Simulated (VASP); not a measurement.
VASP runs on SrO (space group Fm-3m) share one base input (PBE GGA, plane waves, VASP's PBE PAW potentials (set 64)) and change the settings named in each case.

POSCAR:
```
SrO
1
    0.0000000000     2.5923110000     2.5923110000
    2.5923110000     0.0000000000     2.5923110000
    2.5923110000     2.5923110000     0.0000000000
Sr O
1 1
Direct
  0.5000000000   0.5000000000   0.5000000000
  0.0000000000   0.0000000000   0.0000000000
```

### INCAR
```
# general
SYSTEM  = SrO
PREC    = Accurate
ENCUT   = 400   # plane-wave cut-off (eV)
LREAL   = .FALSE.   # projection in real space or not
LASPH   = .TRUE.   # aspherical one-centre terms

# electronic loop
EDIFF   = 1E-6   # SCF stop (eV)
NELM    = 100   # most electronic steps
ALGO    = Normal   # blocked Davidson
LMAXMIX = 4   # l cut-off of mixed one-centre charges

# smearing
ISMEAR  = -1
SIGMA   = 0.05

# functional
GGA     = PE   # PBE

# ions
ISIF    = 2   # forces and stress, cell fixed

# output
LWAVE   = .FALSE.
LCHARG  = .FALSE.
```

### KPOINTS
```
Automatic mesh
0
Gamma
6 6 6
0 0 0
```

POTCAR, in this order: Sr_sv O (PBE.64 set). Program: vasp_std.

| change | E(σ→0) (eV/atom) | pressure (GPa) |
|---|---|---|
| base run | -6.0343 | -1.89 |
| ISYM = 0 | -6.0343 | -1.89 |
| AEXX = 0.25, ENCUT = 280, HFSCREEN = 0.2, ISYM = 3, LHFCALC = .TRUE., PRECFOCK = Fast, KPOINTS 4×4×4 Γ-centred mesh | -7.1921 | -30.13 |
| KPOINTS 5×5×5 Γ-centred mesh shifted by (0.5, 0.5, 0.5) | -6.0348 | -1.87 |
| IVDW = 13 | -6.2005 | … |

**Question.** Some entries are withheld; supply them.

**Answer.** 
- IVDW = 13, pressure (GPa): -3.56

Energies of different potentials or functionals have different zeros.  At 400 eV the pressure can carry a Pulay error. The hybrid run's cut-off of 280 eV is far too low for a pressure: its -30.13 GPa is mostly Pulay stress, not an effect of the functional.

Left out are runs that ran out of time, are held back, or changed the cell or the kind of run, fixed moments of cells without a moment, rows past the twelfth, gaps on odd meshes, pressures of charged cells and columns that move by less than the noise.

The structure comes from a computed database's SrO entry; how it stands against other phases isn't given here. The cell was not relaxed at this level, its lattice was scaled by up to 2.5 %.
